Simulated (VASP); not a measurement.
# Sn5Ge3Te8 (R-3m) in VASP: further runs

One crystal, Sn5Ge3Te8, is run at these levels: PBE; tasks: relaxation of cell and atoms.

Everything below comes from runs of VASP 6.6.1. Logs are shortened: lines on timing, memory, paths and dates and some standing lists are left out, and cuts for length are marked.

**1. Starting point**

Symmetry: R-3m, No. 166, trigonal system. Conventional cell: a = 8.756 Å, b = 8.756 Å, c = 21.447 Å, α = 90.00°, β = 90.00°, γ = 120.00°. Ge (site symmetry 2/m) is surrounded by 6 Te at 3.10 Å. Sn (site symmetry -3m) is surrounded by 6 Te at 3.10 Å. Around Sn (site symmetry -3m) lie 6 Te at 3.10 Å. Around Sn (site symmetry 2/m) lie 6 Te at 3.10 Å. Around Te (site symmetry m) lie 2 Ge at 3.10 Å and 4 Sn at 3.10 Å. Around Te (site symmetry 3m) lie 3 Ge at 3.10 Å and 3 Sn at 3.10 Å.

The cell was built by a generator and needn't be a form met in nature.

**2. Relaxation of cell and atoms, PBE**

The input, INCAR:

```
SYSTEM = Sn5Ge3Te8
PREC = Accurate
ENCUT = 600
EDIFF = 1E-6
ISMEAR = 0
SIGMA = 0.03
LREAL = .False.
LASPH = .True.
NELM = 80
ALGO = Normal
ISIF = 3
LWAVE = .False.
LCHARG = .False.
GGA = PE
IBRION = 2
NSW = 90
EDIFFG = -0.01
KPAR = 4
```

The input, KPOINTS:

```
Automatic mesh
0
Gamma
  6 6 5
  0 0 0
```

The input, POSCAR:

```
Sn5Ge3Te8
1.0
   -6.1912002800      6.1912002800      0.0000000000
   -6.1912002800      0.0000000000      6.1912002800
    0.0000000000      6.1912002800      6.1912002800
Ge Sn Te
3 5 8
Direct
    0.0000000000      0.0000000000      0.0000000000
    0.5000000000      0.0000000000      0.0000000000
    0.0000000000      0.5000000000      0.0000000000
    0.0000000000      0.0000000000      0.5000000000
    0.5000000000      0.5000000000      0.0000000000
    0.5000000000      0.0000000000      0.5000000000
    0.0000000000      0.5000000000      0.5000000000
    0.5000000000      0.5000000000      0.5000000000
    0.7500000000      0.7500000000      0.7500000000
    0.2500000000      0.7500000000      0.7500000000
    0.7500000000      0.2500000000      0.7500000000
    0.7500000000      0.7500000000      0.2500000000
    0.2500000000      0.2500000000      0.7500000000
    0.2500000000      0.7500000000      0.2500000000
    0.7500000000      0.2500000000      0.2500000000
    0.2500000000      0.2500000000      0.2500000000
```

Potentials or basis: VASP PAW PBE potentials, release 64 (Ge_d, Sn_d, Te).

Run with:

```
$ cat potpaw_PBE.64/Ge_d/POTCAR potpaw_PBE.64/Sn_d/POTCAR potpaw_PBE.64/Te/POTCAR > POTCAR
$ mpirun -np 4 vasp_std > vasp.out
```

OUTCAR:

```text
SYSTEM = Sn5Ge3Te8
   PREC = Accurate
   ENCUT = 600
   EDIFF = 1E-6
   ISMEAR = 0
   LREAL = .False.
   LASPH = .True.
   NELM = 80
   ISIF = 3
   GGA = PE
   IBRION = 2
   NSW = 90
   EDIFFG = -0.01

 ion  position               nearest neighbor table
   1  0.000  0.000  0.000-  10 3.10  11 3.10  12 3.10  13 3.10  14 3.10  15 3.10
   2  0.500  0.000  0.000-   9 3.10  11 3.10  12 3.10  13 3.10  14 3.10  16 3.10
   3  0.000  0.500  0.000-   9 3.10  10 3.10  12 3.10  13 3.10  15 3.10  16 3.10
   4  0.000  0.000  0.500-   9 3.10  10 3.10  11 3.10  14 3.10  15 3.10  16 3.10
   5  0.500  0.500  0.000-   9 3.10  10 3.10  11 3.10  14 3.10  15 3.10  16 3.10
   6  0.500  0.000  0.500-   9 3.10  10 3.10  12 3.10  13 3.10  15 3.10  16 3.10
[... 8 lines left out ...]
  15  0.750  0.250  0.250-   1 3.10   3 3.10   4 3.10   5 3.10   6 3.10   8 3.10
  16  0.250  0.250  0.250-   2 3.10   3 3.10   4 3.10   5 3.10   6 3.10   7 3.10

  LATTYP: Found a face centered cubic cell.
 ALAT       =    12.3824005600

  Lattice vectors:

 A1 = (  -6.1912002800,   6.1912002800,   0.0000000000)
 A2 = (  -6.1912002800,   0.0000000000,   6.1912002800)
 A3 = (   0.0000000000,   6.1912002800,   6.1912002800)

Analysis of symmetry for initial positions (statically):
=====================================================================
 Subroutine PRICEL returns:
 Original cell was already a primitive cell.

 Routine SETGRP: Setting up the symmetry group for a
 face centered cubic supercell.

 Subroutine GETGRP returns: Found 12 space group operations
 (whereof  4 operations were pure point group operations)
 out of a pool of 48 trial point group operations.

The static configuration has the point symmetry C_2h.
 The point group associated with its full space group is D_3d.

Analysis of symmetry for dynamics (positions and initial velocities):
=====================================================================
 Subroutine PRICEL returns:
 Original cell was already a primitive cell.

 Routine SETGRP: Setting up the symmetry group for a
 face centered cubic supercell.

 Subroutine GETGRP returns: Found 12 space group operations
 (whereof  4 operations were pure point group operations)
 out of a pool of 48 trial point group operations.

The dynamic configuration has the point symmetry C_2h.
 The point group associated with its full space group is D_3d.

 Subroutine INISYM returns: Found 12 space group operations
 (whereof  4 operations are pure point group operations),
 and found     1 'primitive' translations

----------------------------------------------------------------------------------------

                                     Primitive cell

  volume of cell :     474.6293

  direct lattice vectors                    reciprocal lattice vectors
    -6.191200280  6.191200280  0.000000000    -0.080759784  0.080759784 -0.080759784
    -6.191200280  0.000000000  6.191200280    -0.080759784 -0.080759784  0.080759784
     0.000000000  6.191200280  6.191200280     0.080759784  0.080759784  0.080759784

  length of vectors
     8.755679403  8.755679403  8.755679403     0.139880050  0.139880050  0.139880050

  position of ions in fractional coordinates (direct lattice)
     0.000000000  0.000000000  0.000000000
     0.500000000  0.000000000  0.000000000
     0.000000000  0.500000000  0.000000000
     0.000000000  0.000000000  0.500000000
     0.500000000  0.500000000  0.000000000
     0.500000000  0.000000000  0.500000000
[... 8 lines left out ...]
     0.750000000  0.250000000  0.250000000
     0.250000000  0.250000000  0.250000000

  ion indices of the primitive-cell ions
   primitive index   ion index
                 1           1
                 2           2
                 3           3
                 4           4
                 5           5
                 6           6
[... 8 lines left out ...]
                15          15
                16          16

----------------------------------------------------------------------------------------

 KPOINTS: Automatic mesh

Automatic generation of k-mesh.
 Grid dimensions read from file:
 generate k-points for:    6    6    5

 Generating k-lattice:

  Cartesian coordinates                     Fractional coordinates (reciprocal lattice)
    -0.013459964  0.013459964 -0.013459964     0.166666667  0.000000000  0.000000000
    -0.013459964 -0.013459964  0.013459964     0.000000000  0.166666667  0.000000000
     0.016151957  0.016151957  0.016151957     0.000000000  0.000000000  0.200000000

  Length of vectors
     0.023313342  0.023313342  0.027976010

  Shift w.r.t. Gamma in fractional coordinates (k-lattice)
     0.000000000  0.000000000  0.000000000

 -----------------------------------------------------------------------------
|                                                                             |
|           W    W    AA    RRRRR   N    N  II  N    N   GGGG   !!!           |
|           W    W   A  A   R    R  NN   N  II  NN   N  G    G  !!!           |
|           W    W  A    A  R    R  N N  N  II  N N  N  G       !!!           |
|           W WW W  AAAAAA  RRRRR   N  N N  II  N  N N  G  GGG   !            |
|           WW  WW  A    A  R   R   N   NN  II  N   NN  G    G                |
|           W    W  A    A  R    R  N    N  II  N    N   GGGG   !!!           |
|                                                                             |
|     Your reciprocal lattice and k-lattice belong to different lattice       |
|     classes:                                                                |
|                                                                             |
|        The reciprocal lattice is body-centered cubic,                       |
|        whereas your k-lattice is base-centered monoclinic.                  |
|                                                                             |
|     Results are often still useful ...                                      |
|                                                                             |
 -----------------------------------------------------------------------------

 WARNING: IBZKPT: internal override: KBLOWUP is changed to .FALSE.
      ... skipping the blow-up phase ...

 Subroutine IBZKPT returns following result:
 ===========================================

 Found     55 irreducible k-points:

 Following reciprocal coordinates:
            Coordinates               Weight
  0.000000  0.000000  0.000000      1.000000
  0.166667  0.000000  0.000000      4.000000
  0.333333  0.000000  0.000000      4.000000
  0.500000  0.000000  0.000000      2.000000
  0.166667  0.166667  0.000000      2.000000
  0.333333  0.166667  0.000000      4.000000
[... 16 lines left out ...]
 -0.333333  0.166667  0.200000      4.000000
 -0.166667  0.166667  0.200000      4.000000
 [... further k-points ...]
   k-points           NKPTS =     55   k-points in BZ     NKDIM =     55   number of bands    NBANDS=     96
   number of dos      NEDOS =    301   number of ions     NIONS =     16
   total plane-waves  NPLWV = 343000
   dimension x,y,z NGX =    70 NGY =   70 NGZ =   70
   dimension x,y,z NGXF=   140 NGYF=  140 NGZF=  140
   ions per type =               3   5   8
   NGX,Y,Z   is equivalent  to a cutoff of  13.29, 13.29, 13.29 a.u.
   NGXF,Y,Z  is equivalent  to a cutoff of  26.58, 26.58, 26.58 a.u.
 SYSTEM =  Sn5Ge3Te8
   PREC   = accura    normal or accurate (medium, high low for compatibility)
   ISTART =      0    job   : 0-new  1-cont  2-samecut
   ICHARG =      2    charge: 1-file 2-atom 10-const
   ISPIN  =      1    spin polarized calculation?
   LNONCOLLINEAR =      F non collinear calculations
   LSORBIT =      F    spin-orbit coupling
   LASPH  =      T    aspherical Exc in radial PAW
   ENCUT  =  600.0 eV  44.10 Ry    6.64 a.u.  17.49 17.49 17.49*2*pi/ulx,y,z
   NELM   =     80;   NELMIN=  2; NELMDL= -5     # of ELM steps
   EDIFF  = 0.1E-05   stopping-criterion for ELM
   LREAL  =      F    real-space projection
   EDIFFG = -.1E-01   stopping-criterion for IOM
   NSW    =     90    number of steps for IOM
   IBRION =      2    ionic relax: 0-MD 1-quasi-New 2-CG
   NFREE  =      1    steps in history (QN), initial steepest desc. (CG)
   ISIF   =      3    stress and relaxation
   ISYM   =      2    0-nonsym 1-usesym 2-fastsym
   POTIM  = 0.5000    time-step for ionic-motion
   TEBEG  =    0.0;   TEEND  =   0.0 temperature during run
   PSTRESS=    0.0 pullay stress
   NELECT =     160.0000    total number of electrons
   NUPDOWN=      -1.0000    fix difference up-down
   EMIN   =  10.00;   EMAX   =-10.00  energy-range for DOS
   EFERMI =   0.00;   METHOD = LEGACY
   ISMEAR =     0;   SIGMA  =   0.03  broadening in eV -4-tet -1-fermi 0-gaus
   EFERMI_NEDOS =   21; number of points for ismear=-14 and -15
   IALGO  =     38    algorithm
   IMIX   =      4    mixing-type and parameters
     AMIX     =   0.40;   BMIX     =  1.00
     AMIX_MAG =   1.60;   BMIX_MAG =  1.00
  volume/ion in A,a.u.               =      29.66       200.18
  Fermi-wavevector in a.u.,A,eV,Ry     =   1.139366  2.153090 17.662474  1.298155
  Thomas-Fermi vector in A             =   2.276070
   LORBIT       =      0    0 simple, 1 ext, 2 COOP (PROOUT), +10 PAW based schemes
   GGA     = PE    functional components
   LHFCALC =     F    Hartree Fock is set to
   AEXX    =    0.0000 exact exchange contribution
   IVDW    =     0    specifies the selected vdW correction
   LEPSILON=     F    determine dielectric tensor
   LRPA    =     F    only Hartree local field effects (RPA)
 conjugate gradient relaxation of ions
 non-spin polarized calculation
 Gauss-broadening in eV      SIGMA  =   0.03
  energy-cutoff  :      600.00
  volume of cell :      474.63
 maximum number of plane-waves:     15905
 NGX is ok and might be reduce to    70
   NGX = 35   NGY = 35   NGZ = 35

--------------------------------------- Ionic step        1  -------------------------------------------

 number of electron     160.0000029 magnetization

 Free energy of the ion-electron system (eV)
  ---------------------------------------------------
  ext. energy  EPLUGINS =         0.00000000
  ---------------------------------------------------
  free energy    TOTEN  =       -60.72138792 eV

  energy without entropy =      -60.72109391  energy(sigma->0) =      -60.72124092

------------------------ aborting loop because EDIFF is reached ----------------------------------------

  FORCE on cell =-STRESS in cart. coord.  units (eV):
  Direction    XX          YY          ZZ          XY          YZ          ZX
  --------------------------------------------------------------------------------------
  -------------------------------------------------------------------------------------
  Total        5.4976744      5.4976744      5.4976744     -0.0541088     -0.0541088     -0.0541088
  in kB       18.5581653     18.5581653     18.5581653     -0.1826519     -0.1826519     -0.1826519
  external PRESSURE =      18.5581653 kB  Pullay stress =       0.0000000 kB
[... 335 lines left out ...]
  energy  without entropy=      -61.0741973873  energy(sigma->0) =      -61.07432059

--------------------------------------- Ionic step        8  -------------------------------------------

 number of electron     160.0000069 magnetization

 Free energy of the ion-electron system (eV)
  ---------------------------------------------------
  ext. energy  EPLUGINS =         0.00000000
  ---------------------------------------------------
  free energy    TOTEN  =       -61.07458485 eV

  energy without entropy =      -61.07433478  energy(sigma->0) =      -61.07445982

 E-fermi :   6.3661     XC(G=0):  -9.4479

 val. band max:        6.3627354988   @ k =   0.0000   0.0000   0.0000
 cond. band min:       6.3820426170   @ k =   0.0000   0.0000   0.0000
 fundamental gap:      0.0193071182
 Fermi energy:         6.3660551736

 k-point     1 :       0.0000    0.0000    0.0000
  band No.  band energies     occupation
      1     -18.9277      2.00000
      2     -18.9277      2.00000
      3     -18.9276      2.00000
      4     -18.9264      2.00000
      5     -18.9259      2.00000
      6     -18.9259      2.00000
[... 2269 lines left out ...]
     91       8.9022      0.00000
     92       8.9271      0.00000

 [... further k-points ...]

 [bands above 92 left out]

------------------------ aborting loop because EDIFF is reached ----------------------------------------

  FORCE on cell =-STRESS in cart. coord.  units (eV):
  Direction    XX          YY          ZZ          XY          YZ          ZX
  --------------------------------------------------------------------------------------
  -------------------------------------------------------------------------------------
  Total       -0.0452757     -0.0452757     -0.0452757      0.0681978      0.0681978      0.0681978
  in kB       -0.1476172     -0.1476172     -0.1476172      0.2223527      0.2223527      0.2223527
  external PRESSURE =      -0.1476172 kB  Pullay stress =       0.0000000 kB
[... 31 lines left out ...]
  FREE ENERGIE OF THE ION-ELECTRON SYSTEM (eV)
  ---------------------------------------------------
  free  energy   TOTEN  =       -61.0745848491 eV

  energy  without entropy=      -61.0743347833  energy(sigma->0) =      -61.07445982

 reached required accuracy - stopping structural energy minimisation
```

Run time: 1.8 h. Hardware: 4 MPI ranks of Intel Xeon Platinum 8488C (Sapphire Rapids), shared host; peak memory 2.4 GiB.

Results:

- Free energy: -61.0746 eV
- Relaxed volume: 30.71 Å³/atom
- Relaxed cell: a = 8.856 Å, b = 8.856 Å, c = 8.859 Å, α = 60.01°, β = 60.01°, γ = 60.00°
- Space group after relaxing (to 0.05 Å): R-3m (No. 166)
- Energy gained by relaxing: 22.1 meV/atom
- Ionic steps: 8
- Pressure after relaxing: 0.0 GPa
- Band gap on the k mesh: 0.02 eV, direct

Forces on the atoms (eV/Å):
```
Ge   0.000  0.000  0.000
Ge   0.000  0.000  0.000
Ge   0.000  0.000  0.000
Sn   0.000  0.000  0.000
Sn   0.000  0.000  0.000
Sn   0.000  0.000  0.000
Sn   0.000  0.000  0.000
Sn   0.000  0.000  0.000
Te   0.000  0.002  0.002
Te   0.002  0.000  0.002
Te   0.002  0.002  0.000
Te   0.001  0.001  0.001
Te  -0.001 -0.001 -0.001
Te  -0.002 -0.002  0.000
Te  -0.002  0.000 -0.002
Te   0.000 -0.002 -0.002
```

Step by step:
```
step  energy change (eV)  largest force (eV/Å)  pressure (GPa)  volume (Å³)
   1              0.0000                0.7039            1.86       474.63
   2             -0.2093                0.4507           -0.51       498.63
   3             -0.2096                0.4435           -0.58       499.41
   4             -0.2836                0.3140           -0.38       496.38
   5             -0.3519                0.0132            0.18       489.21
   6             -0.3523                0.0152            0.13       489.74
   7             -0.3531                0.0075           -0.07       492.05
   8             -0.3532                0.0024           -0.01       491.40
```

Final structure:
```
Ge Sn Te
1.0
    -6.26211    6.26211    0.00000
    -6.26211    0.00000    6.26211
     0.00237    6.26448    6.26448
Ge Sn Te
3 5 8
Direct
  0.00000 0.00000 0.00000
  0.50000 0.00000 0.00000
  0.00000 0.50000 0.00000
  0.00000 0.00000 0.50000
  0.50000 0.50000 0.00000
  0.50000 0.00000 0.50000
  0.00000 0.50000 0.50000
  0.50000 0.50000 0.50000
  0.75000 0.75000 0.76194
  0.23805 0.75000 0.76194
  0.75000 0.23805 0.76194
  0.75598 0.75598 0.23207
  0.24402 0.24402 0.76793
  0.25000 0.76195 0.23806
  0.76195 0.25000 0.23806
  0.25000 0.25000 0.23806
```

Caveat: spin-orbit coupling is left out, which moves the levels of the heavy elements; an odd mesh through Γ misses points on the zone boundary, where band edges often lie.

(Continued in part 2 of 2.)
